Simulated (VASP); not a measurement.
# 1 units of SrZrO3 (001), ZrO2 faces on Au(100) in VASP, part 2 of 2

Wanted: how 1 units of SrZrO3 (001), ZrO2 faces on Au(100) relaxes, and what it costs to take an electron out.

VASP 6.6.1; PBE; plane waves and PAW (Au, Zr_sv, O, Sr_sv).

So far. Step 3 (Going on with the relaxation): The run ended after 4 ionic steps, 0.000 eV below its first step, once the forces on the free atoms met EDIFFG = -0.03. Step 4 (Vacuum level and density of states): The vacuum level lies 3.90 eV above the Fermi level at the upper face; the two faces differ by 1.17 eV, the step that the slab's dipole of -0.109 e·Å makes.

## Step 5: The slab in a field, field -0.1

A field across the slab, with the atoms held, gives the electronic response: the dipole changes linearly with the field, and the energy has a linear term from the slab's own dipole and a quadratic one from its polarisability.

INCAR

```
SYSTEM = SrZr2Au8O5
PREC = Normal
ENCUT = 400
EDIFF = 1E-06
NELM = 120
ISMEAR = -1
SIGMA = 0.1
LREAL = Auto
ALGO = Fast
GGA = PE
NBANDS = 94
LASPH = .TRUE.
LORBIT = 11
LWAVE = .FALSE.
LCHARG = .FALSE.
KPAR = 4
IDIPOL = 3
LDIPOL = .TRUE.
DIPOL = 0.5 0.5 0.516
EFIELD = -0.1
LVHAR = .TRUE.
```

POSCAR

```
SrZr2Au8O5
1.0
    4.1000000000      0.0000000000      0.0000000000
    0.0000000000      4.1000000000      0.0000000000
    0.0000000000      0.0000000000     30.3171054002
Au Zr O Sr
8 2 5 1
Direct
    0.0000000000      0.5000000000      0.2836454734
    0.5000000000      0.0000000000      0.2838105091
    0.0000000000      0.0000000000      0.3527282402
    0.5000000000      0.5000000000      0.3527282402
    0.0000000000      0.5000000000      0.4222037070
    0.5000000000      0.0000000000      0.4235644323
    0.0000000000      0.0000000000      0.4922502855
    0.5000000000      0.5000000000      0.4922502855
    0.5000000000      0.0000000000      0.5762399668
    0.5000000000      0.0000000000      0.7100317934
    0.0000000000      0.0000000000      0.5809781372
    0.5000000000      0.5000000000      0.5809781372
    0.5000000000      0.0000000000      0.6440726983
    0.0000000000      0.0000000000      0.7107186591
    0.5000000000      0.5000000000      0.7107186591
    0.0000000000      0.5000000000      0.6464443620
```

KPOINTS

```
Automatic mesh
0
Gamma
8 8 1
0 0 0
```

The projector-augmented-wave data sets are Au, Zr_sv, O and Sr_sv (PBE family, release 64).

On the command line:

```bash
mpirun -np 4 vasp_std
```

Run time: 2.4 min. Hardware: 4 MPI ranks of Intel Xeon 6975P-C (Granite Rapids), shared host; peak memory 1.8 GiB.

Numbers from this step:

```yaml
electronic_cycles: 48
free_energy_toten: -92.4963 eV
energy_at_zero_smearing: -92.4537 eV
fermi_energy: 1.190 eV
dipole_moment: 0, 0, -0.2439 e·Å
```

The planar average of the electrostatic potential oscillates, so the rows of the table below give means over windows of 1 Å about each position, cut where the curve ends. Its maxima inside the range that stand out by 2 % of the span (Å: eV): 6.0: 4.92, 9.6: -0.676, 11.7: -0.448, 13.8: -0.590, 16.3: 1.75, 18.6: 0.0638, 20.4: -0.870. Its minima: 8.6: -15.6, 10.7: -16.0, 12.8: -16.0, 15.0: -15.8, 17.6: -14.0, 19.6: -6.11, 21.5: -13.8.

Zero at the Fermi level. Planar average of the electrostatic potential against height; means over each step:

```
height (Å)  planar average of the electrostatic potential (eV)
         0                                                4.68
         1                                                4.47
         2                                                4.56
         3                                                4.66
         4                                                4.76
         5                                                4.85
         6                                                4.90
         7                                                4.19
         8                                               -6.55
         9                                               -10.4
        10                                               -6.40
        11                                               -11.9
        12                                               -4.82
        13                                               -13.1
        14                                               -4.12
        15                                               -13.5
        16                                              -0.576
        17                                               -6.10
        18                                               -7.70
        19                                               -2.47
        20                                               -3.41
        21                                               -6.80
        22                                               -6.51
        23                                                3.40
        24                                                4.10
        25                                                4.23
        26                                                4.33
        27                                                4.43
        28                                                4.53
        29                                                4.63
        30                                                4.72
```

Force by atom:

```
atom  x (eV/Å)  y (eV/Å)  z (eV/Å)    size
 Au1    0.0000    0.0000    0.0036  0.0036
 Au2    0.0000    0.0000   -0.0027  0.0027
 Au3    0.0000    0.0000    0.0107  0.0107
 Au4    0.0000    0.0000    0.0107  0.0107
 Au5    0.0000    0.0000    0.0176  0.0176
 Au6    0.0000    0.0000   -0.0003  0.0003
 Au7    0.0000    0.0000    0.0048  0.0048
 Au8    0.0000    0.0000    0.0048  0.0048
 Zr9    0.0000    0.0000    0.0738  0.0738
Zr10    0.0000    0.0000    0.0692  0.0692
 O11    0.0000    0.0000   -0.0203  0.0203
 O12    0.0000    0.0000   -0.0203  0.0203
 O13    0.0000    0.0000   -0.0683  0.0683
 O14    0.0000    0.0000   -0.0618  0.0618
 O15    0.0000    0.0000   -0.0618  0.0618
Sr16    0.0000    0.0000    0.0405  0.0405
```

Energy at zero smearing: -92.45370 eV.

## Step 6: The slab in a field, field 0.1

INCAR, as its differences from that of step 5:

```diff
@@ -19,3 +19,3 @@
 DIPOL = 0.5 0.5 0.516
-EFIELD = -0.1
+EFIELD = 0.1
 LVHAR = .TRUE.
```

POSCAR is that of step 5.

KPOINTS is that of step 5.

On the command line:

```bash
mpirun -np 4 vasp_std
```

Wall time 2.6 min (4 MPI ranks); peak memory 1.8 GiB; 8.3 min of CPU time.

Numbers from this step:

| Quantity | Value |
| --- | --- |
| electronic cycles | 53 |
| free energy (TOTEN) | -92.4746 eV |
| energy at zero smearing | -92.4327 eV |
| Fermi energy | 1.327 eV |
| dipole moment | 0, 0, 0.02698 e·Å |

The planar average of the electrostatic potential oscillates, so the rows of the table below give means over windows of 2.22 Å about each position, cut where the curve ends. Its maxima inside the range that stand out by 2 % of the span (Å: eV): 0.8: 5.71, 9.6: -0.669, 11.7: -0.447, 13.8: -0.593, 16.3: 1.73, 18.6: -0.0176, 20.4: -1.02, 24.0: 3.65. Its minima: 8.6: -15.6, 10.7: -16.0, 12.8: -16.0, 15.0: -15.8, 17.6: -14.1, 19.6: -6.23, 21.5: -14.0.

Zero at the Fermi level. Planar average of the electrostatic potential against height; means over each step:

height (Å), planar average of the electrostatic potential (eV) and a bar from the least value:
```
     1.11        5.2 #############################
     3.33        5.5 ##############################
     5.55        5.2 #############################
     7.77       -4.0 ##########
     9.99       -9.0 
    12.21       -8.8 
    14.43       -8.7 #
    16.65       -4.5 #########
    18.87       -4.2 ##########
    21.09       -6.6 #####
    23.31        2.9 #########################
    25.53        3.5 ##########################
    27.75        3.3 ##########################
    29.97        3.1 #########################
```

Force by atom:

```
atom  x (eV/Å)  y (eV/Å)  z (eV/Å)   size
 Au1     0.000     0.000     0.009  0.009
 Au2     0.000     0.000     0.002  0.002
 Au3     0.000     0.000     0.006  0.006
 Au4     0.000     0.000     0.006  0.006
 Au5     0.000     0.000     0.015  0.015
 Au6     0.000     0.000    -0.001  0.001
 Au7     0.000     0.000    -0.009  0.009
 Au8     0.000     0.000    -0.009  0.009
 Zr9     0.000     0.000    -0.065  0.065
Zr10     0.000     0.000    -0.124  0.124
 O11     0.000     0.000     0.044  0.044
 O12     0.000     0.000     0.044  0.044
 O13     0.000     0.000     0.098  0.098
 O14     0.000     0.000     0.016  0.016
 O15     0.000     0.000     0.016  0.016
Sr16     0.000     0.000    -0.050  0.050
```

Energy at zero smearing: -92.43267 eV.

## Step 7: Putting the energies together

This step: slab, PBE; plane waves and PAW (VASP 6.6.1).

Derived from the runs above.

This step gave:

- polarisability per area of the slab or monolayer: 1.160 Å

VASP counts both for electrons: a positive EFIELD is a field along -c, and a positive dipole, in electrons times A, points along -c. Field, by row:

```
EFIELD (eV/Å)  dipole along z (e Å)  energy change (eV)
         -0.1               -0.2439            -0.01717
            0               -0.1094                   0
          0.1               0.02698            0.003867
```

The polarisability is the slope of the dipole against the field, as a volume for each unit of area.

## Step 8: Outcome

```yaml
work_function_of_the_clean_slab: 3.90 eV
polarisability_per_area_of_the_slab_or_monolayer: 1.16 Å
```

In words: The work function is 3.90 eV at the upper face and 5.07 eV at the lower. The atom that ends on top (O) moved outwards by 0.23 Å, counted from the mean of all atoms. Spin-orbit coupling is left out, which matters for the heavy elements here. The cell in the plane was kept as given and was not relaxed here.

[Lines on the potential files, build, host, timing and source positions are cut from VASP's logs without a mark.]

[Logs are printed without paths, hosts, clocks, repeated set-up lines and the standing remarks that a program may print on its own settings, such as how far it seeks lower states.]

[Hosts, paths, dates, database ids (printed as entryN), source tags and the programs' standing remarks are cut or masked in the printed files.]

[Runs that stopped without an error message from VASP are left out.]

[In band tables of VASP the shares of atoms and orbitals are scaled to a sum of 1 inside the atoms' spheres.]
